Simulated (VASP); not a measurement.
# SrCl3O (Pm-3m) in VASP: further runs

One crystal, SrCl3O, is run at these levels: PBE; tasks: single point.

All numbers are computed with VASP 6.6.1; they aren't measurements. Logs are shortened: lines on timing, memory, paths and dates and some standing lists are left out, and cuts for length are marked.

## 1. The cell of the first run

It takes space group Pm-3m (No. 221, cubic). Conventional cell: a = 4.895 Å, b = 4.895 Å, c = 4.895 Å, α = 90.00°, β = 90.00°, γ = 90.00°. Sr (site symmetry m-3m) has 12 Cl at 3.46 Å as nearest neighbours. Cl (site symmetry 4/mmm) has 2 O at 2.45 Å as nearest neighbours. O (site symmetry m-3m) is surrounded by 6 Cl at 2.45 Å.

The cell was built by a generator and needn't be a form met in nature.

## 2. Single point, PBE (species swapped into the NaNbO3 type (Pm-3m, No. 221))

Input file INCAR:

```
PREC = Accurate ; ENCUT = 520
EDIFF = 1E-6 ; ISMEAR = 0
SIGMA = 0.1 ; LREAL = F
LASPH = T ; NELM = 100
ALGO = Normal ; ISIF = 2
LWAVE = F ; LCHARG = F
GGA = PE ; NBANDS = 26
```

Input file KPOINTS:

```
Automatic mesh
0
Gamma
  4 4 4
```

Input file POSCAR:

```
SrCl3O
1.0
    4.8945980700      0.0000000000      0.0000000000
    0.0000000000      4.8945980700      0.0000000000
    0.0000000000      0.0000000000      4.8945980700
Sr Cl O
1 3 1
Direct
    0.0000000000      0.0000000000      0.0000000000
    0.5000000000      0.5000000000      0.0000000000
    0.0000000000      0.5000000000      0.5000000000
    0.5000000000      0.0000000000      0.5000000000
    0.5000000000      0.5000000000      0.5000000000
```

Potentials or basis: VASP PAW PBE potentials, release 64 (Sr_sv, Cl, O).

Launch:

```sh
$ cat potpaw_PBE.64/Sr_sv/POTCAR potpaw_PBE.64/Cl/POTCAR potpaw_PBE.64/O/POTCAR > POTCAR
$ mpirun -np 1 vasp_std > vasp.out
```

OUTCAR:

```text
PREC = Accurate
   ENCUT = 520
   EDIFF = 1E-6
   ISMEAR = 0
   LREAL = F
   LASPH = T
   NELM = 100
   ISIF = 2
   GGA = PE

 ion  position               nearest neighbor table
   1  0.000  0.000  0.000-   2 3.46   3 3.46   4 3.46   3 3.46   4 3.46   2 3.46   3 3.46   3 3.46
                             2 3.46   4 3.46   4 3.46   2 3.46
   2  0.500  0.500  0.000-   1 3.46   1 3.46   1 3.46   1 3.46
   3  0.000  0.500  0.500-   1 3.46   1 3.46   1 3.46   1 3.46
   4  0.500  0.000  0.500-   1 3.46   1 3.46   1 3.46   1 3.46
   5  0.500  0.500  0.500-

  LATTYP: Found a simple cubic cell.
 ALAT       =     4.8945980700

  Lattice vectors:

 A1 = (   4.8945980700,   0.0000000000,   0.0000000000)
 A2 = (   0.0000000000,   4.8945980700,   0.0000000000)
 A3 = (   0.0000000000,   0.0000000000,   4.8945980700)

Analysis of symmetry for initial positions (statically):
=====================================================================
 Subroutine PRICEL returns:
 Original cell was already a primitive cell.

 Routine SETGRP: Setting up the symmetry group for a
 simple cubic supercell.

 Subroutine GETGRP returns: Found 48 space group operations
 (whereof 48 operations were pure point group operations)
 out of a pool of 48 trial point group operations.

The static configuration has the point symmetry O_h .

Analysis of symmetry for dynamics (positions and initial velocities):
=====================================================================
 Subroutine PRICEL returns:
 Original cell was already a primitive cell.

 Routine SETGRP: Setting up the symmetry group for a
 simple cubic supercell.

 Subroutine GETGRP returns: Found 48 space group operations
 (whereof 48 operations were pure point group operations)
 out of a pool of 48 trial point group operations.

The dynamic configuration has the point symmetry O_h .

 Subroutine INISYM returns: Found 48 space group operations
 (whereof 48 operations are pure point group operations),
 and found     1 'primitive' translations

----------------------------------------------------------------------------------------

                                     Primitive cell

  volume of cell :     117.2603

  direct lattice vectors                    reciprocal lattice vectors
     4.894598070  0.000000000  0.000000000     0.204306868  0.000000000  0.000000000
     0.000000000  4.894598070  0.000000000     0.000000000  0.204306868  0.000000000
     0.000000000  0.000000000  4.894598070     0.000000000  0.000000000  0.204306868

  length of vectors
     4.894598070  4.894598070  4.894598070     0.204306868  0.204306868  0.204306868

  position of ions in fractional coordinates (direct lattice)
     0.000000000  0.000000000  0.000000000
     0.500000000  0.500000000  0.000000000
     0.000000000  0.500000000  0.500000000
     0.500000000  0.000000000  0.500000000
     0.500000000  0.500000000  0.500000000

  ion indices of the primitive-cell ions
   primitive index   ion index
                 1           1
                 2           2
                 3           3
                 4           4
                 5           5

----------------------------------------------------------------------------------------

 KPOINTS: Automatic mesh

Automatic generation of k-mesh.
 Grid dimensions read from file:
 generate k-points for:    4    4    4

 Generating k-lattice:

  Cartesian coordinates                     Fractional coordinates (reciprocal lattice)
     0.051076717  0.000000000  0.000000000     0.250000000  0.000000000  0.000000000
     0.000000000  0.051076717  0.000000000     0.000000000  0.250000000  0.000000000
     0.000000000  0.000000000  0.051076717     0.000000000  0.000000000  0.250000000

  Length of vectors
     0.051076717  0.051076717  0.051076717

  Shift w.r.t. Gamma in fractional coordinates (k-lattice)
     0.000000000  0.000000000  0.000000000

 Subroutine IBZKPT returns following result:
 ===========================================

 Found     10 irreducible k-points:

 Following reciprocal coordinates:
            Coordinates               Weight
  0.000000  0.000000  0.000000      1.000000
  0.250000  0.000000  0.000000      6.000000
  0.500000  0.000000  0.000000      3.000000
  0.250000  0.250000  0.000000     12.000000
  0.500000  0.250000  0.000000     12.000000
  0.500000  0.500000  0.000000      3.000000
  0.250000  0.250000  0.250000      8.000000
  0.500000  0.250000  0.250000     12.000000
  0.500000  0.500000  0.250000      6.000000
  0.500000  0.500000  0.500000      1.000000
   k-points           NKPTS =     10   k-points in BZ     NKDIM =     10   number of bands    NBANDS=     26
   number of dos      NEDOS =    301   number of ions     NIONS =      5
   total plane-waves  NPLWV =  46656
   dimension x,y,z NGX =    36 NGY =   36 NGZ =   36
   dimension x,y,z NGXF=    72 NGYF=   72 NGZF=   72
   ions per type =               1   3   1
   NGX,Y,Z   is equivalent  to a cutoff of  12.23, 12.23, 12.23 a.u.
   NGXF,Y,Z  is equivalent  to a cutoff of  24.45, 24.45, 24.45 a.u.
 SYSTEM =  unknown system
   PREC   = accura    normal or accurate (medium, high low for compatibility)
   ISTART =      0    job   : 0-new  1-cont  2-samecut
   ICHARG =      2    charge: 1-file 2-atom 10-const
   ISPIN  =      1    spin polarized calculation?
   LNONCOLLINEAR =      F non collinear calculations
   LSORBIT =      F    spin-orbit coupling
   LASPH  =      T    aspherical Exc in radial PAW
   ENCUT  =  520.0 eV  38.22 Ry    6.18 a.u.   9.10  9.10  9.10*2*pi/ulx,y,z
   NELM   =    100;   NELMIN=  2; NELMDL= -5     # of ELM steps
   EDIFF  = 0.1E-05   stopping-criterion for ELM
   LREAL  =      F    real-space projection
   EDIFFG = 0.1E-04   stopping-criterion for IOM
   NSW    =      0    number of steps for IOM
   IBRION =     -1    ionic relax: 0-MD 1-quasi-New 2-CG
   NFREE  =      0    steps in history (QN), initial steepest desc. (CG)
   ISIF   =      2    stress and relaxation
   ISYM   =      2    0-nonsym 1-usesym 2-fastsym
   POTIM  = 0.5000    time-step for ionic-motion
   TEBEG  =    0.0;   TEEND  =   0.0 temperature during run
   PSTRESS=    0.0 pullay stress
   NELECT =      37.0000    total number of electrons
   NUPDOWN=      -1.0000    fix difference up-down
   EMIN   =  10.00;   EMAX   =-10.00  energy-range for DOS
   EFERMI =   0.00;   METHOD = LEGACY
   ISMEAR =     0;   SIGMA  =   0.10  broadening in eV -4-tet -1-fermi 0-gaus
   EFERMI_NEDOS =   21; number of points for ismear=-14 and -15
   IALGO  =     38    algorithm
   IMIX   =      4    mixing-type and parameters
     AMIX     =   0.40;   BMIX     =  1.00
     AMIX_MAG =   1.60;   BMIX_MAG =  1.00
  volume/ion in A,a.u.               =      23.45       158.26
  Fermi-wavevector in a.u.,A,eV,Ry     =   1.114530  2.106156 16.900841  1.242177
  Thomas-Fermi vector in A             =   2.251126
   LORBIT       =      0    0 simple, 1 ext, 2 COOP (PROOUT), +10 PAW based schemes
   GGA     = PE    functional components
   LHFCALC =     F    Hartree Fock is set to
   AEXX    =    0.0000 exact exchange contribution
   IVDW    =     0    specifies the selected vdW correction
   LEPSILON=     F    determine dielectric tensor
   LRPA    =     F    only Hartree local field effects (RPA)
 non-spin polarized calculation
 Gauss-broadening in eV      SIGMA  =   0.10
  energy-cutoff  :      520.00
  volume of cell :      117.26
 maximum number of plane-waves:      3184
   NGX = 19   NGY = 19   NGZ = 19

 number of electron      37.0000009 magnetization

 Free energy of the ion-electron system (eV)
  ---------------------------------------------------
  ext. energy  EPLUGINS =         0.00000000
  ---------------------------------------------------
  free energy    TOTEN  =       -15.88784129 eV

  energy without entropy =      -15.85003440  energy(sigma->0) =      -15.86893785

 E-fermi :   2.4187     XC(G=0):  -8.8091

 val. band max:        2.4051912432   @ k =   0.5000   0.2500   0.0000
 cond. band min:       2.4368141133   @ k =   0.5000   0.5000   0.2500
 fundamental gap:      0.0316228701
 Fermi energy:         2.4187300010

 k-point     1 :       0.0000    0.0000    0.0000
  band No.  band energies     occupation
      1     -33.8661      2.00000
      2     -15.7519      2.00000
      3     -15.7519      2.00000
      4     -15.7519      2.00000
      5     -15.2395      2.00000
      6     -12.0541      2.00000
[... 18 lines left out ...]
     25       6.2566      0.00000
     26       6.2566      0.00000

 k-point     2 :       0.2500    0.0000    0.0000
  band No.  band energies     occupation
      1     -33.8657      2.00000
      2     -15.7911      2.00000
      3     -15.7504      2.00000
      4     -15.7504      2.00000
      5     -15.1393      2.00000
      6     -12.2223      2.00000
[... 18 lines left out ...]
     25       6.8348      0.00000
     26       6.8348      0.00000

 k-point     3 :       0.5000    0.0000    0.0000
  band No.  band energies     occupation
      1     -33.8654      2.00000
      2     -15.8247      2.00000
      3     -15.7488      2.00000
      4     -15.7488      2.00000
      5     -15.0351      2.00000
      6     -12.4199      2.00000
[... 18 lines left out ...]
     25       7.6159      0.00000
     26       7.6159      0.00000

 k-point     4 :       0.2500    0.2500    0.0000
  band No.  band energies     occupation
      1     -33.8654      2.00000
      2     -15.7887      2.00000
      3     -15.7689      2.00000
      4     -15.7489      2.00000
      5     -15.0604      2.00000
      6     -12.2162      2.00000
[... 18 lines left out ...]
     25       6.9256      0.00000
     26       7.3730      0.00000
[... 90 lines left out ...]
      1     -33.8649      2.00000
      2     -15.7915      2.00000
      3     -15.7662      2.00000
      4     -15.7596      2.00000
      5     -14.9004      2.00000
      6     -12.3839      2.00000
[... 18 lines left out ...]
     25       7.1337      0.00000
     26       7.6234      0.00000

 k-point     9 :       0.5000    0.5000    0.2500
  band No.  band energies     occupation
      1     -33.8646      2.00000
      2     -15.7783      2.00000
      3     -15.7783      2.00000
      4     -15.7581      2.00000
      5     -14.8178      2.00000
      6     -12.3757      2.00000
[... 18 lines left out ...]
     25       7.0402      0.00000
     26       7.4336      0.00000

 k-point    10 :       0.5000    0.5000    0.5000
  band No.  band energies     occupation
      1     -33.8643      2.00000
      2     -15.7704      2.00000
      3     -15.7704      2.00000
      4     -15.7704      2.00000
      5     -14.7211      2.00000
      6     -12.3867      2.00000
[... 18 lines left out ...]
     25       7.2403      0.00000
     26       7.2403      0.00000

------------------------ aborting loop because EDIFF is reached ----------------------------------------

  FORCE on cell =-STRESS in cart. coord.  units (eV):
  Direction    XX          YY          ZZ          XY          YZ          ZX
  --------------------------------------------------------------------------------------
  -------------------------------------------------------------------------------------
  Total       -2.8210321     -2.8210321     -2.8210321      0.0000000      0.0000000     -0.0000000
  in kB      -38.5449516    -38.5449516    -38.5449516      0.0000000      0.0000000     -0.0000000
  external PRESSURE =     -38.5449516 kB  Pullay stress =       0.0000000 kB

 VOLUME and BASIS-vectors are now :
 -----------------------------------------------------------------------------
  energy-cutoff  :      520.00
  volume of cell :      117.26
      direct lattice vectors                 reciprocal lattice vectors
     4.894598070  0.000000000  0.000000000     0.204306868  0.000000000  0.000000000
     0.000000000  4.894598070  0.000000000     0.000000000  0.204306868  0.000000000
     0.000000000  0.000000000  4.894598070     0.000000000  0.000000000  0.204306868

 POSITION                                       TOTAL-FORCE (eV/Angst)
 -----------------------------------------------------------------------------------
      0.00000      0.00000      0.00000         0.000000      0.000000      0.000000
      2.44730      2.44730      0.00000         0.000000      0.000000      0.000000
      0.00000      2.44730      2.44730         0.000000      0.000000      0.000000
      2.44730      0.00000      2.44730         0.000000      0.000000      0.000000
      2.44730      2.44730      2.44730         0.000000      0.000000      0.000000
 -----------------------------------------------------------------------------------
    total drift:                                0.000000      0.000000      0.000000

  FREE ENERGIE OF THE ION-ELECTRON SYSTEM (eV)
  ---------------------------------------------------
  free  energy   TOTEN  =       -15.8878412944 eV

  energy  without entropy=      -15.8500343977  energy(sigma->0) =      -15.86893785
```

It took 24 s on 1 thread of Intel Xeon Platinum 8488C (Sapphire Rapids), shared host; peak memory 0.21 GiB.

What came out:

```yaml
Free_energy: -15.8878 eV
Pressure: -3.9 GPa
Band_gap_on_the_k_mesh: none (metal or under the smearing width)
```

Levels at points of the mesh, in eV from the Fermi level:
```csv
k point,band 14,band 15,band 16,band 17,band 18,band 19,band 20,band 21,band 22,band 23
"(0.00, 0.00, 0.00)",-2.65,-2.46,-2.46,-2.46,0.97,0.97,0.97,2.19,2.79,2.79
"(0.50, 0.00, 0.00)",-3.02,-2.66,-2.66,-2.30,-1.68,0.97,0.97,3.78,4.07,4.08
"(0.50, 0.50, 0.00)",-3.17,-2.74,-1.90,-1.83,-1.76,-1.76,0.98,4.24,4.29,5.16
"(0.50, 0.50, 0.50)",-2.02,-2.02,-1.85,-1.85,-1.85,-1.81,-1.81,3.35,3.89,3.89
```

Caveat: an odd number of electrons without spin polarisation forces a metal; a magnetic or distorted state may lie lower.

## 3. Single point, PBE, collinear spin, typed start (species swapped into the NaNbO3 type (Pm-3m, No. 221))

Input file INCAR:

```
SYSTEM = SrCl3O
PREC = Accurate
ENCUT = 520
EDIFF = 1E-6
ISMEAR = 0
SIGMA = 0.1
LREAL = .False.
LASPH = .True.
NELM = 150
ALGO = Fast
ISIF = 2
LWAVE = .False.
LCHARG = .False.
ISPIN = 2
MAGMOM = 0 0 0 0 1
LORBIT = 11
GGA = PE
NBANDS = 30
```

Input file KPOINTS:

```
regular mesh
0
Gamma
  4 4 4
  0 0 0
```

POSCAR is that of step 2.

Potentials or basis: VASP PAW PBE potentials, release 64 (Sr_sv, Cl, O).

Launch:

```sh
$ cat potpaw_PBE.64/Sr_sv/POTCAR potpaw_PBE.64/Cl/POTCAR potpaw_PBE.64/O/POTCAR > POTCAR
$ mpirun -np 1 vasp_std > vasp.out
```

Run time: 81 s. Hardware: 1 thread of Intel Xeon Platinum 8488C (Sapphire Rapids), shared host; peak memory 0.27 GiB.

It converged, with:

```
Free energy                                           : -16.1306 eV
Pressure                                              : -3.5 GPa
Band gap on the k mesh                                : none (metal or under the smearing width)
Net moment                                            : 1.50 μB per cell
Site moments                                          : Sr -0.00; Cl +0.15; O +0.85 μB
Valence electrons inside the program's atomic spheres : Sr 7.81; Cl 5.03; O 4.64
```

Levels at points of the mesh, in eV from the Fermi level:
Spin up:
| k point | band 16 | band 17 | band 18 | band 19 | band 20 | band 21 | band 22 | band 23 |
| --- | --- | --- | --- | --- | --- | --- | --- | --- |
| (0.00, 0.00, 0.00) | -2.47 | -2.47 | 0.44 | 0.44 | 0.44 | 2.33 | 2.94 | 2.94 |
| (0.50, 0.00, 0.00) | -2.61 | -2.35 | -2.33 | 0.43 | 0.43 | 3.93 | 4.22 | 4.24 |
| (0.50, 0.50, 0.00) | -2.35 | -2.35 | -1.84 | -1.76 | 0.44 | 4.40 | 4.44 | 5.32 |
| (0.50, 0.50, 0.50) | -1.82 | -1.82 | -1.71 | -1.71 | -1.71 | 3.51 | 4.03 | 4.03 |
Spin down:
```csv
k point,band 15,band 16,band 17,band 18,band 19,band 20,band 21,band 22
"(0.00, 0.00, 0.00)",-2.17,-2.17,-2.17,1.62,1.62,1.62,2.37,2.95
"(0.50, 0.00, 0.00)",-2.39,-2.39,-1.94,-1.02,1.61,1.61,3.96,4.23
"(0.50, 0.50, 0.00)",-2.37,-1.68,-1.47,-1.11,-1.11,1.63,4.40,4.47
"(0.50, 0.50, 0.50)",-1.63,-1.45,-1.45,-1.34,-1.34,-1.34,3.51,4.06
```
